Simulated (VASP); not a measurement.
These are HSE06 screened hybrid, VASP's PBE PAW potentials (set 64) (plane waves; VASP 6.6.1) values and carry that method's errors.

VASP input:

### KPOINTS
```
Automatic mesh
0
gamma
 1 1 1
```

POSCAR:
```
Ga31InAs32
1.0
 11.5222104212   0.0000000000   0.0000000000
  0.0000000000  11.5222104212   0.0000000000
  0.0000000000   0.0000000000  11.5222104212
Ga As In
31 32 1
Cart
  5.7612977064   0.0014231681   0.0020477249
  8.6419265081   2.8783528010   0.0021066046
  8.6419062785  11.5217170263   2.8811098459
 11.5220693836  11.5218879168  11.5217784455
  2.8823688847   2.8809512692   0.0024378059
  5.7603585299   5.7597368433   0.0018249441
  8.6418767379   8.6419564232  11.5220155449
  2.8820067739   0.0031238729   2.8818303977
  5.7637497630   2.8634584544   2.8637467989
  8.6663576431   5.7676701386   2.8584042115
  5.7605844366   0.0006789532   5.7601497451
  8.6654395637   2.8581044600   5.7656169084
  8.6418161034   0.0006978600   8.6412734257
 11.5215512206   5.7611123313   0.0029213977
  2.8791882857   8.6429624009   0.0021488335
  0.0015999234   2.8813343769   2.8812232279
  2.8596800255   5.7600855295   2.8586846471
  5.7665637852   8.6668724416   2.8573159087
 11.5208716613  11.5217961194   5.7613466896
  2.8585085670   2.8598349566   5.7612739891
  8.6611417585   8.6605211112   5.7628009412
  2.8804410507  11.5219829186   8.6416984801
  5.7648688323   2.8568131509   8.6673711379
  8.6677840489   5.7545896334   8.6692898014
  0.0000691459   8.6424680912   2.8809632938
  0.0005049390   5.7602734015   5.7598808755
  2.8570009122   8.6669934202   5.7647348878
  0.0009008076   2.8792536950   8.6417917812
  2.8502415976   5.7719944472   8.6721282737
  5.7578801543   8.6664213793   8.6678092480
 11.5213745828   8.6434872387   8.6411532952
  7.2017973141   1.4326480221   1.4347746972
 10.0900792647   4.3196931936   1.4331955621
 10.0906115828   1.4322826378   4.3198099655
  1.4402411265   1.4401176568   1.4401435092
  4.3222257075   4.3206424555   1.4416503539
  7.2016325592   7.2018732927   1.4380758981
 10.0821657346  10.0820858822   1.4400097386
  4.3221916916   1.4422866657   4.3217024816
  7.2841438097   4.2482816583   4.2470763475
 10.0838660095   7.2033328607   4.3224507478
  7.2009855214   1.4392535359   7.2011564810
 10.0853070244   4.3200670041   7.2020602740
 10.0822443425   1.4399233785  10.0821028867
  1.4315950476   7.2022456548   1.4329376375
  4.3197892889  10.0916875256   1.4327769648
  1.4407116717   4.3213182620   4.3208987694
  4.2423410497   7.2852048440   4.2417494844
  7.2028330652  10.0827853864   4.3225494044
  1.4317913976   1.4309191766   7.2022333249
  4.2313217227   4.2410645800   7.2952348256
  7.2815238745   7.2786917014   7.2913821637
 10.0887863195  10.0899964039   7.2020671504
  4.3197028746   1.4311539785  10.0914059977
  7.2020382078   4.3192008346  10.0861273954
 10.0922192515   7.2028778624  10.0918298526
  1.4319110189  10.0920968533   4.3198800401
  1.4370679224   7.2033473614   7.2004777491
  4.3210919059  10.0839887119   7.2019313393
  1.4300096375   4.3194427042  10.0936434877
  4.3203881223   7.2035093498  10.0869748310
  7.2027130452  10.0923801188  10.0918291739
  1.4400621808  10.0821806547  10.0821187977
  5.7516516783   5.7606147216   5.7737397372
```

INCAR:
```
SYSTEM=Ga31InAs32
PREC=Normal; ENCUT=400; LREAL=Auto
LASPH=.TRUE.; ISYM=0; NELECT=257.0
EDIFF=1E-5; NELM=50; NELMIN=4
ALGO=Normal; LMAXMIX=4
ISMEAR=0; SIGMA=0.05
GGA=PE; LHFCALC=.TRUE.; AEXX=0.25
HFSCREEN=0.2; PRECFOCK=Fast
ISPIN=2; MAGMOM=64*0.0156; NUPDOWN=1
ISIF=0
LWAVE=.FALSE.; LCHARG=.FALSE.; LORBIT=10
```

POTCAR, in this order: Ga As In (PBE.64 set). Program: vasp_gam. Read from the step before: WAVECAR.

What VASP printed:

OSZICAR:
```
       N       E                     dE             d eps       ncg     rms          rms(c)
DAV:   1    -0.308580512632E+03   -0.30858E+03   -0.22286E+01   644   0.126E+01    0.139E+01
DAV:   2    -0.308711080807E+03   -0.13057E+00   -0.54888E-01   710   0.112E+00    0.925E+00
DAV:   3    -0.308659378986E+03    0.51702E-01   -0.29266E-02   735   0.300E-01    0.542E+00
DAV:   4    -0.308639729188E+03    0.19650E-01   -0.13401E-02   751   0.191E-01    0.307E+00
DAV:   5    -0.308633534838E+03    0.61944E-02   -0.42255E-03   743   0.104E-01    0.173E+00
DAV:   6    -0.308631407823E+03    0.21270E-02   -0.94162E-04   718   0.548E-02    0.962E-01
DAV:   7    -0.308630668417E+03    0.73941E-03   -0.27629E-04   686   0.325E-02    0.530E-01
DAV:   8    -0.308630430911E+03    0.23751E-03   -0.10310E-04   694   0.204E-02    0.288E-01
DAV:   9    -0.308630363254E+03    0.67658E-04   -0.34690E-05   559   0.122E-02    0.155E-01
DAV:  10    -0.308630348228E+03    0.15026E-04   -0.12250E-05   376   0.767E-03    0.848E-02
DAV:  11    -0.308630347858E+03    0.36973E-06   -0.50130E-06   391   0.471E-03
   1 F= -.30863035E+03 E0= -.30863035E+03  d E =-.105534E-12  mag=     1.0000
```

File OUTCAR:
```
------------------------ aborting loop because EDIFF is reached ----------------------------------------
  volume of cell :     1529.70
      direct lattice vectors                 reciprocal lattice vectors
    11.522210421  0.000000000  0.000000000     0.086788903  0.000000000  0.000000000
     0.000000000 11.522210421  0.000000000     0.000000000  0.086788903  0.000000000
     0.000000000  0.000000000 11.522210421     0.000000000  0.000000000  0.086788903
  FREE ENERGIE OF THE ION-ELECTRON SYSTEM (eV)
  ---------------------------------------------------
  free  energy   TOTEN  =      -308.6303478578 eV

  energy  without entropy=     -308.6303478578  energy(sigma->0) =     -308.63034786

  exchange ACFDT corr.  =         0.00000000  see jH, gK, PRB 81, 115126

 total charge

# of ion       s       p       d       tot
------------------------------------------
    1        1.094   1.206   0.140   2.440
    2        1.097   1.184   0.137   2.418
    3        1.097   1.184   0.137   2.417
    4        1.099   1.183   0.136   2.419
    5        1.096   1.184   0.136   2.416
    6        1.100   1.183   0.137   2.420
    7        1.097   1.184   0.137   2.418
    8        1.097   1.184   0.137   2.417
    9        1.097   1.194   0.140   2.431
   10        1.097   1.194   0.140   2.432
   11        1.100   1.183   0.136   2.420
   12        1.097   1.195   0.140   2.432
   13        1.097   1.184   0.137   2.417
   14        1.094   1.206   0.140   2.441
   15        1.097   1.185   0.137   2.418
   16        1.097   1.184   0.137   2.417
   17        1.097   1.194   0.140   2.431
   18        1.097   1.194   0.140   2.432
   19        1.094   1.205   0.140   2.439
   20        1.097   1.194   0.140   2.431
   21        1.097   1.193   0.140   2.430
   22        1.097   1.184   0.137   2.418
   23        1.097   1.194   0.140   2.431
   24        1.097   1.195   0.140   2.432
   25        1.097   1.184   0.137   2.417
   26        1.100   1.183   0.137   2.420
   27        1.097   1.195   0.140   2.432
   28        1.097   1.184   0.137   2.417
   29        1.098   1.196   0.140   2.434
   30        1.097   1.195   0.140   2.432
   31        1.097   1.185   0.137   2.418
   32        1.219   1.629   0.026   2.874
   33        1.219   1.629   0.026   2.874
   34        1.219   1.629   0.026   2.874
   35        1.221   1.623   0.025   2.869
   36        1.221   1.623   0.025   2.870
   37        1.221   1.623   0.025   2.870
   38        1.221   1.623   0.025   2.870
   39        1.221   1.623   0.025   2.869
   40        1.219   1.636   0.024   2.880
   41        1.221   1.623   0.025   2.870
   42        1.221   1.623   0.025   2.870
   43        1.221   1.623   0.025   2.870
   44        1.221   1.623   0.025   2.870
   45        1.219   1.630   0.026   2.874
   46        1.219   1.629   0.026   2.874
   47        1.221   1.623   0.025   2.870
   48        1.219   1.637   0.024   2.880
   49        1.221   1.623   0.025   2.870
   50        1.219   1.629   0.026   2.874
   51        1.219   1.637   0.024   2.880
   52        1.219   1.637   0.024   2.880
   53        1.219   1.630   0.026   2.874
   54        1.219   1.630   0.026   2.874
   55        1.221   1.623   0.025   2.870
   56        1.219   1.630   0.026   2.874
   57        1.219   1.629   0.026   2.874
   58        1.221   1.623   0.025   2.870
   59        1.221   1.623   0.025   2.870
   60        1.219   1.629   0.026   2.874
   61        1.221   1.623   0.025   2.870
   62        1.219   1.630   0.026   2.874
   63        1.221   1.623   0.025   2.870
   64        1.200   1.490   0.222   2.913
--------------------------------------------------
tot         74.250  90.453   5.320 170.023

 magnetization (x)

# of ion       s       p       d       tot
------------------------------------------
    1        0.011   0.000  -0.000   0.011
    2        0.017   0.001  -0.000   0.017
    3        0.017   0.001  -0.000   0.017
    4        0.021   0.001  -0.000   0.021
    5        0.017   0.001  -0.000   0.017
    6        0.021   0.001  -0.000   0.022
    7        0.017   0.001  -0.000   0.017
    8        0.017   0.001  -0.000   0.017
    9        0.017   0.001  -0.000   0.017
   10        0.017   0.001  -0.000   0.017
   11        0.021   0.001  -0.000   0.022
   12        0.017   0.001  -0.000   0.017
   13        0.017   0.001  -0.000   0.017
   14        0.011   0.000  -0.000   0.011
   15        0.017   0.001  -0.000   0.017
   16        0.017   0.001  -0.000   0.017
   17        0.017   0.001  -0.000   0.017
   18        0.017   0.001  -0.000   0.017
   19        0.011   0.000  -0.000   0.011
   20        0.017   0.001  -0.000   0.017
   21        0.017   0.001  -0.000   0.017
...
```
(Selected blocks of OUTCAR.)

The cell is charged, with a uniform compensating background. The supercell is sampled at Γ alone, which is coarse: total energies, pressure and levels can be off, energies of defects by several tenths of an eV.

The cell is a supercell with a defect, built from GaAs (zinc blende): In_Ga, charge -1. Indium has as many valence electrons as the gallium it replaces, and the added electron sits in the host's conduction band, spread over the whole cell (see the site moments), not in a level bound to the defect. The cell's shape comes from a PBE relaxation.
